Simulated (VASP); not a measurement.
Input:

```
CELL_PARAMETERS angstrom
     10.42587     0.00000     0.00000
      0.00000     4.25634     0.00000
      0.00000     0.00000    29.59486
ATOMIC_POSITIONS crystal
  Sr 0.66225 0.25000 0.27395
  Sr 0.99782 0.75000 0.31299
  Sr 0.33546 0.25000 0.35496
  Sr 0.66805 0.75000 0.39473
  Sr 0.00161 0.25000 0.43666
  Sr 0.33375 0.75000 0.47995
  Sr 0.66625 0.25000 0.52005
  Sr 0.99839 0.75000 0.56334
  Sr 0.33195 0.25000 0.60527
  Sr 0.66454 0.75000 0.64504
  Sr 0.00218 0.25000 0.68701
  Sr 0.33775 0.75000 0.72605
```

Method: PBE GGA, VASP's PBE PAW potentials (set 64) (plane waves; VASP). Numerical set-up: PREC = Normal, 400 eV cut-off, 3×7×1 Γ-centred mesh, first-order Methfessel-Paxton smearing of 0.10 eV, potentials Sr_sv.

Q: Estimate the energy per atom (σ→0), band gap (on the k-mesh) with the smallest direct gap where there is one.

A: 
```json
{
  "band gap (on the k-mesh)": "none (metal, semimetal or under 0.01 eV)",
  "energy per atom (σ→0)": "-140.4 kJ/mol of atoms"
}
```

The cell is a thin slab with vacuum, built from Sr (fcc): (211) face.
